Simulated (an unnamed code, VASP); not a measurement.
## CdO in two plane-wave programs

One calculation is typed for both programs; each brings its own data sets. How far apart do they land? The cell is taken from a series of runs on this material, whose earlier steps may have relaxed, scaled, displaced or heated it; both programs get it as it stands.

Program: the unnamed code. Level of theory: plane waves, with VASP 6.6.1 beside it; HSE06. Results are calculated unless marked as measured.

## 1. The starting structure

The structure is cubic, space group Fm-3m (No. 225). The conventional cell has a = 4.659 Å, b = 4.659 Å, c = 4.659 Å, α = 90.00°, β = 90.00°, γ = 90.00°. Cd has 6 O at 2.33 Å nearest. Nearest to O lie 6 Cd at 2.33 Å. Farther neighbours and most contacts between anions are not listed.

## 2. The unnamed code: single point, HSE06

The unnamed code runs on its PAW soft_1 files.

A single point takes one fixed geometry, so differences don't come from the geometry; what else differs is listed under the comparison.

File input.yaml:

```yaml
crystal:
  lattice:
    - [0.0, 2.3295417155, 2.3295417155]
    - [2.3295417155, 0.0, 2.3295417155]
    - [2.3295417155, 2.3295417155, 0.0]
  atoms:
    - { symbol: Cd, position: [0.0, 0.0, 0.0] }
    - { symbol: O, position: [0.5, 0.5, 0.5] }
kpoints:
  mp_grid: { grid: [7, 7, 7] }
scf:
  occupations: { method: fermi_dirac, width: 0.02 }
hamiltonian:
  xc: hse06
  pseudopotentials: { kind: paw, paw: { folder: soft_1 } }
basis:
  ecutwfc: 600
output:
  forces: true
  stress: true
  write_density: true
  write_potential: true
  elf: true
  volumetric_format: npy
```

Started as:

```console
> dft run input.yaml --threads 8 --pin off --max-ram 18432MiB --backend cpu --events-out ev --progress --plain --runs-dir out
```

Numbers of over 12 decimals in the logs are rounded to 6 here.

What it wrote:

```text
Warning: output.stress: scf.convergence.dr2_threshold = 1e-7 eV (the SCF's general default) is looser than the 2e-10 eV advised for a printed stress (1e-10 eV for each atom of the cell: 2). What an SCF threshold leaves in a stress goes as its square root, and in the free energy as the threshold itself, and one threshold admits the most on a small cell: [figures from the program's tests cut] Set scf.convergence.dr2_threshold to 2e-10 eV or tighter. The threshold is an SCF's pass mark: one that does not reach it within its budget of iterations ends unconverged, or closes short of it on a stop that the run arms, and scf.convergence.dr2_threshold's page says what that costs each kind of run
Warning: output.stress: scf.exx.energy_threshold = 1e-6 eV is looser than the 2e-8 eV advised for a stress under a hybrid functional (1e-8 eV for each atom of the cell: 2). Every SCF of the exchange loop can meet its threshold on dr2 while the loop round them stops early: no threshold on dr2 bounds what that leaves in the stress. Set scf.exx.energy_threshold to 2e-8 eV or tighter. The threshold is the loop's pass mark: a loop that does not reach it within its budget of cycles ends unconverged, and scf.exx.energy_threshold's page has the law
Engine: dft, aarch64-unknown-linux-gnu
Pseudopotentials: kind: paw
Pseudopotential: Cd, paw, valence charge 20, recommended cutoff 420 eV (normal), soft_1/Cd.paw
Pseudopotential: O, paw, valence charge 6, recommended cutoff 420 eV (normal), soft_1/O.paw
Functional definition: HSE06
  parameter a = 0.25
  parameter omega = 0.11/bohr
  exchange = pbe_x - a*pbe_x_sr(omega) + a*exact_x_sr(omega)
  correlation = pbe_c
Crystal: 2 atoms, lattice volume = 25.284 Å³
Basis set: ecut = 600 eV, 869 PW (Γ), exchange–correlation on 54×54×54 points (8 copies of the dense FFT grid, shifted against one another)
Bands: 17, of which v1, the nominal top of the filled ones, is band 13 counted from 1 (12 counted from 0)
Symmetry: 48 space group operations
Space group: Fm-3m (ITA 225), of the structure as read, at distance tolerance 2.9e-5 Å
k-points: 20 of 343
Non-local potential: Cd, projectors of the file, l = 0: 3, l = 1: 2, l = 2: 2, l = 3: 1
Non-local potential: O, projectors of the file, l = 0: 2, l = 1: 2, l = 2: 1
PAW form: soft (Blöchl's): semilocal exchange-correlation on the pseudo side does not see the compensation charge
PAW frozen core: Cd, regenerated for the run's functional, and the local potential with it (the file was generated under x = pbe(κ = 0.804, μ = 0.219515), c = pbe(β = 0.066725))
PAW frozen core: O, regenerated for the run's functional, and the local potential with it (the file was generated under x = pbe(κ = 0.804, μ = 0.219515), c = pbe(β = 0.066725))
PAW one-centre angular grid: Cd, 590 points (default); XC on 64 Gauss nodes
PAW one-centre angular grid: O, 110 points (default); XC on 96 Gauss nodes
Initial density: superposition of atomic densities (chi_scale 0.1, normalization cell, long waves kept (reshape's long-wave potential 0.00 eV rms))
Initial wavefunctions: pseudopotential atomic-orbital guess
Functional: x = pbe(κ = 0.804, μ = 0.219515), c = pbe(β = 0.066725), warm-up for x = pbe(κ = 0.804, μ = 0.219515) + 0.25 (exact − pbe) at short range (hse, ω = 0.207870 Å⁻¹), c = pbe(β = 0.066725); HSE06 as pw.x's `hse` composes it (authors' and Libxc's form: `xc: wpbeh`)
SCF iter   1: F=—  HF=-8821.839326 eV  |F-HF|=—  |Δ(HF+E_count)|=         —  Δρ=8.83e-2  dr2=1.43e0  ethr=1.00e-1  ⟨swp⟩=6.2  Hψ=1025  notcnv=0
preconditioner: auto → none  [insulator: Δε(μ)=1.229 eV  Ē_g=16.289 eV  σ=0.020 eV  W_gap=0.97  n_scr=14 (ndim 8)  ℏωp=31.3 eV  f_vac=0.000  D(μ)=0.28/eV (n_scr^D=0)]
iter 2 solved again at ethr=1.96e-4 eV; its pass at ethr=5.51e-3 eV (dr2=5.10e-2 eV) is discarded
SCF iter   2: F=—  HF=-8821.464426 eV  |F-HF|=—  |Δ(HF+E_count)|=   3.75e-1  Δρ=2.59e-2  dr2=5.07e-2  ethr=1.96e-4  ⟨swp⟩=2.3  Hψ=1593  notcnv=0
SCF iter   3: F=—  HF=-8821.462290 eV  |F-HF|=—  |Δ(HF+E_count)|=   2.14e-3  Δρ=1.04e-2  dr2=8.89e-3  ethr=1.95e-4  ⟨swp⟩=3.0  Hψ=792  notcnv=0
SCF iter   4: F=—  HF=-8821.466693 eV  |F-HF|=—  |Δ(HF+E_count)|=   4.40e-3  Δρ=3.60e-3  dr2=9.81e-4  ethr=3.42e-5  ⟨swp⟩=2.4  Hψ=688  notcnv=0
SCF iter   5: F=—  HF=-8821.467362 eV  |F-HF|=—  |Δ(HF+E_count)|=   6.69e-4  Δρ=6.87e-4  dr2=4.13e-5  ethr=3.77e-6  ⟨swp⟩=2.2  Hψ=646  notcnv=0
SCF iter   6: F=—  HF=-8821.467394 eV  |F-HF|=—  |Δ(HF+E_count)|=   3.18e-5  Δρ=1.05e-4  dr2=1.16e-6  ethr=1.59e-7  ⟨swp⟩=3.0  Hψ=757  notcnv=0
SCF iter   7: F=-8821.467394 eV  HF=-8821.467394 eV  |F-HF|=1.03e-8  |Δ(HF+E_count)|=   7.05e-8  Δρ=1.05e-5  dr2=1.47e-8  ethr=4.46e-9  ⟨swp⟩=3.0  Hψ=792  notcnv=0
SCF 1 converged in 7 iterations: F = -8821.467394 eV  dr2 = 1.47e-8
  greatest PAW one-centre occupation: 1.000 electrons in one spin orbital (limit 2), on the Cd atom at site 0 (counted from 0), in its partial waves of l = 1
Initial density: handed on by an earlier stage of this run
Initial wavefunctions: those handed on with the density
Functional: x = pbe(κ = 0.804, μ = 0.219515) + 0.25 (exact − pbe) at short range (hse, ω = 0.207870 Å⁻¹), c = pbe(β = 0.066725); HSE06 as pw.x's `hse` composes it (authors' and Libxc's form: `xc: wpbeh`)
Exchange kernel: α = 0.2500, screened, ω = 0.2079 Å⁻¹, Wigner–Seitz truncation, v(0) = 1046.4084 eV·Å³, q-mesh 7×7×7, nearest image of the exchange supercell L = 23.06 Å, pair-density grid 18×18×18, without the augmentation charges, whose exchange is taken in its separable form by FFT convolution over the k-point mesh (sized by the pseudopotential files, 24×24×24 at the most), smooth part of the exact exchange by density-matrix convolution
Frozen-core exchange: fock
iter 1 solved again at ethr=1.26e-4 eV; its pass at ethr=1.00e-1 eV (dr2=3.28e-2 eV) is discarded
SCF iter   1: F=—  HF=-8824.944123 eV  |F-HF|=—  |Δ(HF+E_count)|=         —  Δρ=1.21e-2  dr2=3.12e-2  ethr=1.26e-4  ⟨swp⟩=3.9  Hψ=1532  notcnv=0
preconditioner: auto → none  [insulator: Δε(μ)=0.985 eV  Ē_g=18.159 eV  σ=0.020 eV  W_gap=1.00  n_scr=14 (ndim 8)  ℏωp=31.3 eV  f_vac=0.000  D(μ)=0.00/eV (n_scr^D=0)]
[...]
SCF iter   3: F=—  HF=-8824.946171 eV  |F-HF|=—  |Δ(HF+E_count)|=   1.04e-2  Δρ=3.44e-3  dr2=2.95e-3  ethr=1.65e-5  ⟨swp⟩=3.1  Hψ=797  notcnv=0
SCF iter   4: F=—  HF=-8824.945355 eV  |F-HF|=—  |Δ(HF+E_count)|=   8.16e-4  Δρ=7.55e-4  dr2=1.24e-4  ethr=1.09e-5  ⟨swp⟩=3.0  Hψ=705  notcnv=0
SCF iter   5: F=—  HF=-8824.945685 eV  |F-HF|=—  |Δ(HF+E_count)|=   3.30e-4  Δρ=9.08e-4  dr2=2.14e-4  ethr=2.14e-7  ⟨swp⟩=4.0  Hψ=855  notcnv=0
SCF iter   6: F=—  HF=-8824.945634 eV  |F-HF|=—  |Δ(HF+E_count)|=   5.13e-5  Δρ=2.59e-4  dr2=1.76e-5  ethr=2.14e-7  ⟨swp⟩=4.0  Hψ=742  notcnv=0
SCF iter   7: F=-8824.945629 eV  HF=-8824.945629 eV  |F-HF|=5.00e-8  |Δ(HF+E_count)|=   5.14e-6  Δρ=4.95e-5  dr2=7.81e-7  ethr=6.64e-8  ⟨swp⟩=3.0  Hψ=641  notcnv=0
SCF 2 stopped early in 7 iterations: F = -8824.945629 eV  dr2 = 7.81e-7
  greatest PAW one-centre occupation: 1.001 electrons in one spin orbital (limit 2), on the Cd atom at site 0 (counted from 0), in its partial waves of l = 0
hybrid outer 1: dexx = +1.274e-2 eV, tail = 3.67e-5 eV
Exchange kernel: α = 0.2500, screened, ω = 0.2079 Å⁻¹, Wigner–Seitz truncation, v(0) = 1046.4084 eV·Å³, q-mesh 7×7×7, nearest image of the exchange supercell L = 23.06 Å, pair-density grid 18×18×18, without the augmentation charges, whose exchange is taken in its separable form by FFT convolution over the k-point mesh (sized by the pseudopotential files, 24×24×24 at the most), smooth part of the exact exchange by density-matrix convolution
Frozen-core exchange: fock
SCF iter   1: F=—  HF=-8824.945706 eV  |F-HF|=—  |Δ(HF+E_count)|=         —  Δρ=8.24e-5  dr2=8.50e-7  ethr=7.05e-7  ⟨swp⟩=3.0  Hψ=794  notcnv=0
preconditioner: auto → none  [insulator: Δε(μ)=1.046 eV  Ē_g=18.116 eV  σ=0.020 eV  W_gap=1.00  n_scr=14 (ndim 8)  ℏωp=31.3 eV  f_vac=0.003  D(μ)=0.00/eV (n_scr^D=0)]
SCF iter   2: F=—  HF=-8824.945706 eV  |F-HF|=—  |Δ(HF+E_count)|=   6.94e-8  Δρ=3.09e-5  dr2=1.76e-7  ethr=2.97e-9  ⟨swp⟩=4.0  Hψ=916  notcnv=0
SCF iter   3: F=—  HF=-8824.945706 eV  |F-HF|=—  |Δ(HF+E_count)|=  4.35e-10  Δρ=2.01e-5  dr2=1.02e-7  ethr=3.83e-10  ⟨swp⟩=4.0  Hψ=895  notcnv=0
SCF iter   4: F=—  HF=-8824.945706 eV  |F-HF|=—  |Δ(HF+E_count)|=   1.74e-7  Δρ=1.20e-5  dr2=3.78e-8  ethr=2.30e-10  ⟨swp⟩=3.7  Hψ=756  notcnv=0
SCF iter   5: F=-8824.945706 eV  HF=-8824.945706 eV  |F-HF|=5.26e-9  |Δ(HF+E_count)|=   1.07e-8  Δρ=4.75e-6  dr2=5.46e-9  ethr=1.21e-10  ⟨swp⟩=2.1  Hψ=619  notcnv=0
SCF 3 converged in 5 iterations: F = -8824.945706 eV  dr2 = 5.46e-9
  Residual-converged pass: ⟨swp⟩=3.0  Hψ=748  notcnv=0  max |occ|·‖R‖ = 2.4e-6 eV (tolerance 2.4e-6 eV)  dr2=4.87e-9  dr2_onsite=1.15e-9  max |Δocc| = 6.7e-19
  greatest PAW one-centre occupation: 1.002 electrons in one spin orbital (limit 2), on the Cd atom at site 0 (counted from 0), in its partial waves of l = 0
hybrid outer 2: dexx = +3.286e-7 eV, tail = 2.83e-8 eV, Δε = 3.71e-3 eV (about 1.29e-4 eV left of the loop's levels)
hybrid SCF converged: 2 outer / 12 inner (+7 warm-up), last move |dexx| = 3.29e-7 eV, tail = 2.83e-8 eV
Stability not checked: this state was not tested for a lower state beside it, because the functional holds exact exchange (a hybrid, or Hartree-Fock), whose exchange loop this test does not read (fock_operator; see scf.lower_state_search)
Free energy (F): -8824.945706 eV
Frozen-core exchange: fock
Harris-Foulkes:  -8824.945706 eV  (|F-HF|=5.26e-9)
Internal energy: -8824.945706 eV  (E = F + TS)
E sigma→0 (E₀):  -8824.945706 eV
Fermi energy:    12.636631 eV
--- Per-component energies (eV) ---
  E_band       = -408.992324
  E_kinetic    = 611.498981
  E_local      = -3010.450108  (includes V_loc(G=0)·N_el)
  E_nonlocal   = 173.202609
  E_hartree    = 1391.198130
  E_xc         = -182.682191
  E_vxc        = -228.357604  (∫ρ·V_xc dr)
  E_exx        = -107.820014  (= α·E_x^exact, valence–valence)
  E_paw        = -4205.990178  (= ΣΔE_a)
  E_vpaw       = -521.647074  (= ΣTr[D̂ρ^β])
  E_aug_tail   = 0.000099  (compensation charges beyond the density's cutoff)
  E_ewald      = -3493.274371
  E_core_change = -0.628671  (= ΣΔE_core)
  E_smearing   = -0.000000  (= −TS)
  E_closure    = 0.000007  (closes the sum)
  Σ components = -8824.945706   (vs F -8824.945706, Δ=0.00e0)
--- Forces (eV/Å), atoms counted from 1 ---
  atom   1  Cd    -0.00000000    -0.00000000    -0.00000000
  atom   2  O      0.00000000    -0.00000000    -0.00000000
  max |Σ_I F_I| component: 8.74e-30 eV/Å
--- Stress (GPa, compression-positive) ---
        4.648531       0.000000      -0.000000
       -0.000000       4.648531      -0.000000
       -0.000000      -0.000000       4.648531
  P = ⅓ Tr σ = 4.6485 GPa (46.485 kbar)
--- Band table (eV; the first three rows and the last of 20) ---
  k-point 0: bands = [... 9 lower, 4.8506, 10.6567, 10.6567, 10.6567, 13.1270, 28.2536]
  k-point 1: bands = [... 9 lower, 4.7665, 9.4524, 10.9565, 10.9565, 14.6625, 26.4872]
  k-point 2: bands = [... 9 lower, 4.9528, 8.3182, 11.5915, 11.5915, 16.7337, 23.5524]
  k-point 19: bands = [... 9 lower, 5.4085, 8.7095, 8.8912, 10.5705, 20.2138, 22.3941]
  guard bands above this table: 2 of the run's 17 bands. The solve was not asked for them (output.publish_guard_bands: true or output.eigenvalues: true publishes all)
```

Together with a second run for the bands (not shown), it took 3.8 min on 8 threads of Arm Neoverse V1, shared host.

The column dr2 measures how far the density is from self-consistency, as an energy; F and HF (Harris–Foulkes) agree once it is small.

The run ends at a pressure of 4.65 GPa.

[end of part 1 of 2]

[Lines on the potential files, build, host, timing and source positions are cut from VASP's logs without a mark.]

[Logs are printed without paths, hosts, clocks, repeated set-up lines and the standing remarks that a program may print on its own settings, such as how far it seeks lower states.]

[Hosts, paths, dates, database ids (printed as entryN), source tags and the programs' standing remarks are cut or masked in the printed files.]

[VASP runs that did not converge can be left out without a line of their own.]
